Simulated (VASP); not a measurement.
Take GaAs (zinc blende), without spin-orbit terms, in VASP with PAW potentials, and its band gap.  The mesh is coarse and the basis finite, so the quasiparticle values are not converged. The levels were run on different cells: the PBE cell is larger than the starting cell, and the gap of GaAs shrinks as the cell grows, so the values don't rank the levels at one geometry.

Problem. One run gives 1.33 eV. Which level is it?
(A) B3LYP (PBE cell)
(B) optB88-vdW (own cell)
(C) PBE-D3(BJ) (own cell)
(D) G0W0@PBE (starting cell)

Solution. D, G0W0@PBE (starting cell).  The others give 0.02 (optB88-vdW (own cell)), 0.41 (PBE-D3(BJ) (own cell)), 1.13 (B3LYP (PBE cell)).

Only levels that ran to the end are used. Left out are those held back, those with too coarse a band path, GW runs whose mesh misses a band edge, hybrids' fits of cells that aren't cubic and levels without matching references; a question may draw on a part of the rest.

The compound is GaAs in the zinc blende structure.
